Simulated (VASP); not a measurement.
Li: single point with PBEsol

The system is Li.

```
Li
1.0
     0.00000    2.13046    2.13046
     2.13046    0.00000    2.13046
     2.13046    2.13046    0.00000
Li
1
Cartesian
  0.0000 0.0000 0.0000
```

This isn't the form of Li at room conditions, which is bcc.

| Quantity | Value |
| --- | --- |
| Program | VASP 6.6.1 |
| Task | single point |
| Functional | PBEsol |
| Potentials or basis | VASP PAW PBE potentials, release 64 (Li_sv) |
| Cutoff | 520 eV |
| k mesh | 14 × 14 × 14 |
| Occupations | fermi-dirac, width 0.1 eV |
| Spin | no spin polarisation |

```
Band gap on the k mesh : none (metal or under the smearing width)
```

Levels at points of the mesh, in eV from the Fermi level:
| k point | band 1 | band 2 | band 3 | band 4 | band 5 | band 6 |
| --- | --- | --- | --- | --- | --- | --- |
| (0.00, 0.00, 0.00) | -45.81 | -3.59 | 14.87 | 14.87 | 14.87 | 18.80 |
| (0.50, 0.00, 0.00) | -45.79 | -0.02 | 3.11 | 13.09 | 13.09 | 17.09 |
| (0.50, 0.50, 0.00) | -45.78 | 1.58 | 4.90 | 8.73 | 8.73 | 10.95 |

Run time: 28 s on 1 thread of AMD EPYC 7R13 (shared host), peak memory 0.1 GiB.
